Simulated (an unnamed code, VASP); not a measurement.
# TeWSe (2H-WSeTe, 1 layer) in two plane-wave programs

Aim: how closely do two programs agree when they are given the same cell, functional and k mesh? Of the first pair: The structure shown is the start of the unnamed-code relaxation below; VASP solves that cell, so the two are compared at the walk's first step.

Main program and level: unnamed code; plane waves, with VASP 6.6.1 beside it; PBE.

### 1. The starting structure

The cell holds 3 atoms: 1 Te, 1 W and 1 Se. Cell: a = 3.435 Å, b = 3.435 Å, c = 18.858 Å, α = 90.0°, β = 90.0°, γ = 120.0°. Vacuum lies along c.

### 2. The unnamed code: relaxation, PBE

The unnamed code runs on its default PAW (the set named soft_2) files.

The two programs are compared at the cell with which this relaxation starts, whose forces are those of its first step.

Contents of input.yaml:

```yaml
crystal:
  lattice:
    - [3.435, 0.0, 0.0]
    - [-1.7175, 2.974797262, 0.0]
    - [0.0, 0.0, 18.8575467561]
  atoms:
    - { symbol: Te, position: [0.3333333333, 0.6666666667, 0.397718754] }
    - { symbol: W, position: [0.0, 0.0, 0.5068492371] }
    - { symbol: Se, position: [0.3333333333, 0.6666666667, 0.602281246] }
kpoints:
  mp_grid: { grid: [12, 12, 1] }
hamiltonian:
  xc: pbe
scf:
  occupations: { method: fermi_dirac, width: 0.05 }
  convergence: { dr2_threshold: 1.0e-08 }
efield:
  axis: 3
  dipole_correction: true
  ramp_position: 0.97
  ramp_width: 0.04
relax:
  f_tol: 0.01
  cell: { fix: [c, alpha, beta] }
output:
  write_potential: true
  write_density: true
  volumetric_format: npy
```

Launch:

```bash
$ dft run input.yaml --threads 2 --pin off --max-ram 4096MiB --backend cpu --events-out ev --progress --plain --runs-dir out
```

Numbers of over 12 decimals in the logs are rounded to 6 here.

What it wrote:

```text
Warning: relax.cell: scf.convergence.dr2_threshold = 1e-8 eV is looser than the 3e-10 eV advised for a relaxation that steers and ends on the stress (1e-10 eV for each atom of the cell: 3). What an SCF threshold leaves in a stress goes as its square root, and in the free energy as the threshold itself, and one threshold admits the most on a small cell: [figures from the program's tests cut] Set scf.convergence.dr2_threshold to 3e-10 eV or tighter. The threshold is an SCF's pass mark: one that does not reach it within its budget of iterations ends unconverged, or closes short of it on a stop that the run arms, and scf.convergence.dr2_threshold's page says what that costs each kind of run
Engine: dft, aarch64-unknown-linux-gnu
Pseudopotentials: kind: paw
Pseudopotential: Te, paw, valence charge 16, recommended cutoff 420 eV (normal), Te.paw
Pseudopotential: W, paw, valence charge 14, recommended cutoff 420 eV (normal), W.paw
Pseudopotential: Se, paw, valence charge 16, recommended cutoff 420 eV (normal), Se.paw
Functional definition: PBE
  parameter kappa = 0.804
  parameter beta = 0.066725
  exchange = pbe_x(kappa = kappa, mu = beta*pi^2/3)
  correlation = pbe_c(beta = beta)
Crystal: 3 atoms, lattice volume = 192.694 Å³
Basis set: ecut = 420 eV, 3747 PW (Γ), exchange–correlation on 48×48×256 points (8 copies of the dense FFT grid, shifted against one another)
Bands: 28, of which v1, the nominal top of the filled ones, is band 23 counted from 1 (22 counted from 0)
Symmetry: 6 space group operations
Space group: P3m1 (ITA 156), of the structure as read, at distance tolerance 5.8e-5 Å
k-points: 19 of 144 (time reversal used)
Non-local potential: Te, projectors of the file, l = 0: 2, l = 1: 2, l = 2: 2, l = 3: 2
Non-local potential: W, projectors of the file, l = 0: 3, l = 1: 2, l = 2: 2, l = 3: 1
Non-local potential: Se, projectors of the file, l = 0: 2, l = 1: 2, l = 2: 3, l = 3: 1
PAW form: soft (Blöchl's): semilocal exchange-correlation on the pseudo side does not see the compensation charge
PAW one-centre angular grid: Te, 590 points (default); XC on 64 Gauss nodes
PAW one-centre angular grid: W, 590 points (default); XC on 64 Gauss nodes
PAW one-centre angular grid: Se, 590 points (default); XC on 64 Gauss nodes
Initial density: superposition of atomic densities (neutral atoms: chi_scale 0, normalization atom), corrected by the library's trained network
Initial wavefunctions: pseudopotential atomic-orbital guess
Functional: x = pbe(κ = 0.804, μ = 0.219515), c = pbe(β = 0.066725)
SCF iter   1: F=—  HF=-22834.283831 eV  |F-HF|=—  |Δ(HF+E_count)|=         —  Δρ=3.16e-3  dr2=2.39e-2  ethr=1.77e-3  p=-0.023 e·Å  D=-2.19e-2 V/Å  ΔV_dip=0.41 eV  dr2_dipole=6.02e-3  V_vac-E_F(+/−)=4.64/4.22 eV  ⟨swp⟩=8.7  Hψ=2573  notcnv=0
efield: sawtooth ramp at fractional position 0.9700 (set: `efield.ramp_position`, or a place that a band, a saddle search or an elastic batch's reference lends), width 0.0400; the density the first Hamiltonian is built on has a dipole p = -0.023 e·Å; the dipole correction subtracts the counter field D = -2.19e-2 V/Å, which shifts the + side's vacuum level by +0.41 eV against the − side's; the planar-averaged density in the ramp window peaks in size at 6.7e-5 e/Å³
preconditioner: auto → Resta (q_TF=auto, 2.149 Å⁻¹)  ε∞=3.3  [insulator: Δε(μ)=1.043 eV  Ē_g=7.469 eV  σ=0.050 eV  W_gap=1.00  n_scr=30 (ndim 8)  ℏωp=11.3 eV  f_vac=0.606  D(μ)=0.00/eV (n_scr^D=0)  ε∞_Penn≈3.3  vacuum switching on, ρ_ref=4.0e-3 e/Å³]
SCF iter   2: F=—  HF=-22834.287163 eV  |F-HF|=—  |Δ(HF+E_count)|=   3.33e-3  Δρ=1.99e-3  dr2=2.67e-2  ethr=5.19e-5  p=-0.043 e·Å  D=-4.00e-2 V/Å  ΔV_dip=0.75 eV  dr2_dipole=5.13e-3  V_vac-E_F(+/−)=4.79/4.03 eV  ⟨swp⟩=2.1  Hψ=941  notcnv=0  defer=3
SCF iter   3: F=—  HF=-22834.286320 eV  |F-HF|=—  |Δ(HF+E_count)|=   8.43e-4  Δρ=1.25e-3  dr2=6.35e-3  ethr=5.19e-5  p=-0.033 e·Å  D=-3.09e-2 V/Å  ΔV_dip=0.58 eV  dr2_dipole=2.36e-3  V_vac-E_F(+/−)=4.63/4.05 eV  ⟨swp⟩=2.0  Hψ=692  notcnv=0  defer=3
SCF iter   4: F=—  HF=-22834.287108 eV  |F-HF|=—  |Δ(HF+E_count)|=   7.88e-4  Δρ=8.75e-4  dr2=4.32e-3  ethr=1.38e-5  p=-0.040 e·Å  D=-3.72e-2 V/Å  ΔV_dip=0.70 eV  dr2_dipole=1.20e-5  V_vac-E_F(+/−)=4.62/3.92 eV  ⟨swp⟩=2.1  Hψ=650  notcnv=0  defer=3
SCF iter   5: F=—  HF=-22834.286844 eV  |F-HF|=—  |Δ(HF+E_count)|=   2.63e-4  Δρ=2.00e-4  dr2=1.59e-4  ethr=9.40e-6  p=-0.041 e·Å  D=-3.83e-2 V/Å  ΔV_dip=0.72 eV  dr2_dipole=3.44e-7  V_vac-E_F(+/−)=4.63/3.91 eV  ⟨swp⟩=1.8  Hψ=570  notcnv=0  defer=3
[...]
SCF iter   6: F=-22834.706419 eV  HF=-22834.706419 eV  |F-HF|=4.80e-10  |Δ(HF+E_count)|=   1.53e-9  Δρ=5.47e-7  dr2=1.66e-9  ethr=2.17e-11  p=-0.039 e·Å  D=-3.65e-2 V/Å  ΔV_dip=0.69 eV  dr2_dipole=3.05e-10  V_vac-E_F(+/−)=4.60/3.91 eV  ⟨swp⟩=8.7  Hψ=3047  notcnv=0
SCF 5 converged in 6 iterations: F = -22834.706419 eV  dr2 = 1.66e-9
relax step   5: F+E_penalty+E_count = -22834.70641859 eV  Δ(F+E_penalty+E_count) = -3.783e-6 eV  max|allowed force component| = 6.276e-4 eV/Å  Δτ_max = 0.0007 Å  P = +0.000 GPa  Ω = 192.921 Å³  energy of the carried Pulay correction = -1.454e-5 eV  fix = [c, alpha, beta]  reactions: c -0.003 GPa  (6 SCF iters, accepted)
Initial wavefunctions: pseudopotential atomic-orbital guess (no wavefunctions were taken with the density)
iter 1 solved again at ethr=1.60e-7 eV; its pass at ethr=3.10e-3 eV (dr2=7.37e-5 eV) is discarded
SCF iter   1: F=—  HF=-22834.705808 eV  |F-HF|=—  |Δ(HF+E_count)|=         —  Δρ=5.48e-5  dr2=1.25e-7  ethr=1.60e-7  p=-0.039 e·Å  D=-3.65e-2 V/Å  ΔV_dip=0.69 eV  dr2_dipole=1.16e-9  V_vac-E_F(+/−)=4.60/3.91 eV  ⟨swp⟩=4.2  Hψ=4328  notcnv=0
efield: sawtooth ramp at fractional position 0.9700 (set: `efield.ramp_position`, or a place that a band, a saddle search or an elastic batch's reference lends), width 0.0400; the density the first Hamiltonian is built on has a dipole p = -0.039 e·Å; the dipole correction subtracts the counter field D = -3.65e-2 V/Å, which shifts the + side's vacuum level by +0.69 eV against the − side's; the planar-averaged density in the ramp window peaks in size at 1.0e-5 e/Å³
preconditioner: auto → Resta (q_TF=auto, 2.148 Å⁻¹)  ε∞=3.0  [insulator: Δε(μ)=1.352 eV  Ē_g=8.035 eV  σ=0.050 eV  W_gap=1.00  n_scr=30 (ndim 8)  ℏωp=11.3 eV  f_vac=0.625  D(μ)=0.00/eV (n_scr^D=0)  ε∞_Penn≈3.0  vacuum switching on, ρ_ref=4.7e-3 e/Å³]
SCF iter   2: F=—  HF=-22834.706197 eV  |F-HF|=—  |Δ(HF+E_count)|=   3.89e-4  Δρ=2.75e-5  dr2=3.34e-8  ethr=2.71e-10  p=-0.039 e·Å  D=-3.65e-2 V/Å  ΔV_dip=0.69 eV  dr2_dipole=6.97e-10  V_vac-E_F(+/−)=4.60/3.91 eV  ⟨swp⟩=3.2  Hψ=1187  notcnv=0
SCF iter   3: F=—  HF=-22834.706427 eV  |F-HF|=—  |Δ(HF+E_count)|=   2.30e-4  Δρ=2.85e-6  dr2=3.55e-8  ethr=2.17e-11  p=-0.039 e·Å  D=-3.65e-2 V/Å  ΔV_dip=0.69 eV  dr2_dipole=7.39e-9  V_vac-E_F(+/−)=4.60/3.91 eV  ⟨swp⟩=15.8  Hψ=4194  notcnv=0
SCF iter   4: F=-22834.706432 eV  HF=-22834.706431 eV  |F-HF|=1.46e-6  |Δ(HF+E_count)|=   3.66e-6  Δρ=8.95e-7  dr2=2.53e-9  ethr=2.17e-11  p=-0.039 e·Å  D=-3.65e-2 V/Å  ΔV_dip=0.69 eV  dr2_dipole=4.07e-10  V_vac-E_F(+/−)=4.60/3.91 eV  ⟨swp⟩=9.6  Hψ=3579  notcnv=0
SCF 6 converged in 4 iterations: F = -22834.706432 eV  dr2 = 2.53e-9
relax step   6: F+E_penalty+E_count = -22834.70643212 eV  Δ(F+E_penalty+E_count) = -1.353e-5 eV  max|allowed force component| = 6.407e-4 eV/Å  Δτ_max = 0.0000 Å  P = +0.001 GPa  Ω = 192.921 Å³  fix = [c, alpha, beta]  reactions: c -0.002 GPa  stress off target by 2.72e-3 GPa on what of the cell is left free  SCF on the basis re-selected at this cell (its energy is not comparable with the rows above)  (4 SCF iters)
basis re-selected at this cell: Δ(F+E_penalty+E_count) = -1.353e-5 eV, ΔP = +0.001 GPa vs the last step (what re-selecting the basis moved, of the pressure what is left beyond the Pulay correction that the steps carried, after the strain that the cell walked since its last selection, with what the two solves' SCF thresholds leave and, on support functions, any second-order correction that the steps lacked; it is no m [...]
WARN: The output density's exchange-correlation potential varies sharply where the density is thin. Do not read a vacuum level from v_tot or v_xc, or from such a field of the output density. On a cell that repeats whose density bears no net charge and no dipole along the vacuum's axis use v_es (v_loc + v_h of the components); under efield.dipole_correction with no amplitude use v_es + v_field, which holds any externa [...]
SCF converged after 4 iterations
Free energy (F): -22834.706432 eV
Harris-Foulkes:  -22834.706431 eV  (|F-HF|=1.46e-6)
Internal energy: -22834.706432 eV  (E = F + TS)
E sigma→0 (E₀):  -22834.706432 eV
Entropy (-TS):   -0.000000 eV (-0.000 meV/atom)
Fermi energy:    1.961403 eV
Dipole field:    D = -0.036559 V/Å  (p = -0.038977 e·Å, saw-weighted, corrected)
Work function:   Φ+ = 4.5981 eV   Φ− = 3.9087 eV
Levels:          The Fermi level and band energies are counted from a zero that moves with the ramp; work functions are not
--- Per-component energies (eV) ---
  E_band       = -1245.042356
  E_kinetic    = 749.590017
  E_local      = -34327.908663  (includes V_loc(G=0)·N_el)
  E_nonlocal   = -903.949841
  E_hartree    = 16982.781061
  E_xc         = -495.332079
  E_vxc        = -441.038997  (∫ρ·V_xc dr)
  E_paw        = -15137.141924  (= ΣΔE_a)
  E_vpaw       = -287.689550  (= ΣTr[D̂ρ^β])
  E_aug_tail   = -0.000828  (compensation charges beyond the density's cutoff)
  E_efield     = 0.000712  (sawtooth field / dipole correction)
  E_vefield    = 0.384889  (∫n·V_field dr)
  E_ewald      = 10297.255111
  E_smearing   = -0.000000  (= −TS)
  E_closure    = -0.000000  (closes the sum)
  Σ components = -22834.706432   (vs F -22834.706432, Δ=0.00e0)
--- Forces (eV/Å), atoms counted from 1 ---
  atom   1  Te     0.00000000    -0.00000000     0.00044831
  atom   2  W      0.00000000     0.00000000     0.00020028
  atom   3  Se     0.00000000    -0.00000000    -0.00063680
  max |Σ_I F_I| component: 1.18e-5 eV/Å
--- Stress (GPa, compression-positive) ---
        0.002721       0.000000      -0.000000
        0.000000       0.002721      -0.000000
        0.000000      -0.000000      -0.001656
  P = ⅓ Tr σ = 0.0013 GPa (0.013 kbar)
--- Band table (eV; the first three rows and the last of 19) ---
  k-point 0: bands = [... 19 lower, -0.9071, 0.4329, 0.4329, 1.0974, 4.1099, 4.1099, 4.8620, 4.8620, ... 1 higher]
  k-point 1: bands = [... 19 lower, -0.8512, 0.3116, 0.3120, 1.0860, 3.8483, 4.1549, 4.2975, 4.7818, ... 1 higher]
  k-point 2: bands = [... 19 lower, -0.7679, 0.0241, 0.1096, 0.9153, 3.3795, 3.7693, 3.9854, 4.8676, ... 1 higher]
  k-point 18: bands = [... 19 lower, -2.1172, -1.9124, -0.7378, 1.2863, 2.6378, 3.7087, 4.4711, 5.9285, ... 1 higher]
--- Relaxed structure (5 steps of the walk, 5 accepted, 1 SCFs on fresh bases) ---
  F+E_penalty+E_count = -22834.70643212 eV   max|allowed force component| = 6.407e-4 eV/Å   (the final SCF, on the basis selected at the relaxed cell)
  cell:  # Å, volume = 192.9207 Å³
    - [3.437015, 0, 0]
    - [-1.718508, 2.976542, 0]
    - [0, 0, 18.8575467561]
  atoms:
    - { symbol: Te, position: [0.333333, 0.666667, 0.407373] }
    - { symbol: W, position: [0, -3.7007434155248937e-17, 0.506684] }
    - { symbol: Se, position: [0.333333, 0.666667, 0.592792] }
```

The job ended after 20 s (2 threads of Arm Neoverse V2, shared host; peak memory 0.54 GiB).

### 3. VASP: single point, PBE, start cell, pair 1

The same cell, functional, mesh and smearing now go to VASP, with its own data sets.

Lines of VASP's logs that name or quote its potential files are left out.

Contents of INCAR:

```
SYSTEM = TeWSe
PREC = Accurate
ENCUT = 520
EDIFF = 1E-06
NELM = 120
ISMEAR = -1
SIGMA = 0.05
LREAL = .FALSE.
ALGO = Normal
GGA = PE
NBANDS = 15
LASPH = .TRUE.
LORBIT = 11
LWAVE = .FALSE.
LCHARG = .FALSE.
ISIF = 2
LDIPOL = .TRUE.
IDIPOL = 3
DIPOL = 0.5 0.5 0.503
LVHAR = .TRUE.
GGA_COMPAT = .FALSE.
EFERMI = MIDGAP
NELMDL = -8
```

Contents of POSCAR:

```
TeWSe
1.0
    3.4350000000      0.0000000000      0.0000000000
   -1.7175000000      2.9747970000      0.0000000000
    0.0000000000      0.0000000000     18.8575470000
Te W Se
1 1 1
Direct
    0.3333333333      0.6666666667      0.3977187489
    0.0000000000      0.0000000000      0.5068492206
    0.3333333333      0.6666666667      0.6022812511
```

Contents of KPOINTS:

```
Automatic mesh
0
Gamma
12 12 1
0 0 0
```

PAW data sets: Te, W and Se (PBE family, release 64).

Launch:

```bash
$ mpirun -np 1 vasp_std
```

What it wrote:

```text
[banner, memory and clock lines left out]
running    1 mpi-ranks, on    1 nodes
 distrk:  each k-point on    1 cores,    1 groups
 distr:  one band on    1 cores,    1 groups

 POSCAR found type information on POSCAR TeW Se
 POSCAR found :  3 types and       3 ions
 LDA part: xc-table for (Slater+PW92), standard interpolation
 POSCAR, INCAR and KPOINTS ok, starting setup
 FFT: planning ... GRIDC
 FFT: planning ... GRID_SOFT
 FFT: planning ... GRID
 WAVECAR not read
 entering main loop
       N       E                     dE             d eps       ncg     rms          rms(c)
DAV:   1     0.107444506945E+03    0.10744E+03   -0.60078E+03   570   0.886E+02
DAV:   2    -0.984153429592E+01   -0.11729E+03   -0.10935E+03   915   0.162E+02
DAV:   3    -0.209524205625E+02   -0.11111E+02   -0.10980E+02   801   0.564E+01
DAV:   4    -0.212104894649E+02   -0.25807E+00   -0.25745E+00   742   0.104E+01
DAV:   5    -0.212168126015E+02   -0.63231E-02   -0.63228E-02   923   0.148E+00
DAV:   6    -0.212168961836E+02   -0.83582E-04   -0.83581E-04   779   0.134E-01
DAV:   7    -0.212168977735E+02   -0.15900E-05   -0.15899E-05   921   0.174E-02
DAV:   8    -0.212168977905E+02   -0.16998E-07   -0.17067E-07   589   0.168E-03    0.163E+01
DAV:   9    -0.204289460322E+02    0.78795E+00   -0.37406E+00   871   0.124E+01    0.641E+00
DAV:  10    -0.203187043522E+02    0.11024E+00   -0.29295E+00   762   0.114E+01    0.496E+00
DAV:  11    -0.200501995687E+02    0.26850E+00   -0.63405E-01   762   0.538E+00    0.877E-01
DAV:  12    -0.200466436349E+02    0.35559E-02   -0.69979E-02   767   0.176E+00    0.295E-01
DAV:  13    -0.200455233995E+02    0.11202E-02   -0.78974E-03   759   0.590E-01    0.310E-01
DAV:  14    -0.200448979054E+02    0.62549E-03   -0.13005E-03   766   0.205E-01    0.166E-01
[...]
DAV:  20    -0.200443521251E+02   -0.19177E-04   -0.61503E-06   759   0.122E-02    0.399E-03
DAV:  21    -0.200443614745E+02   -0.93494E-05   -0.13836E-06   691   0.460E-03    0.281E-03
DAV:  22    -0.200443737745E+02   -0.12300E-04   -0.39848E-06   691   0.617E-03    0.278E-03
DAV:  23    -0.200443988269E+02   -0.25052E-04   -0.14492E-06   622   0.417E-03    0.189E-03
DAV:  24    -0.200444081891E+02   -0.93622E-05   -0.36056E-07   602   0.204E-03    0.148E-03
DAV:  25    -0.200444116256E+02   -0.34365E-05   -0.17463E-07   559   0.149E-03    0.364E-04
DAV:  26    -0.200444139973E+02   -0.23717E-05   -0.18875E-07   574   0.119E-03    0.336E-04
DAV:  27    -0.200444140911E+02   -0.93790E-07   -0.11711E-08   579   0.420E-04
   1 F= -.20044414E+02 E0= -.20044413E+02  d E =-.309184E-05
```

(Part 1 of 2 ends here.)

[Lines on the potential files, build, host, timing and source positions are cut from VASP's logs without a mark.]

[Logs are printed without paths, hosts, clocks, repeated set-up lines and the standing remarks that a program may print on its own settings, such as how far it seeks lower states.]

[Hosts, paths, dates, database ids (printed as entryN), source tags and the programs' standing remarks are cut or masked in the printed files.]

[VASP runs that did not converge can be left out without a line of their own.]
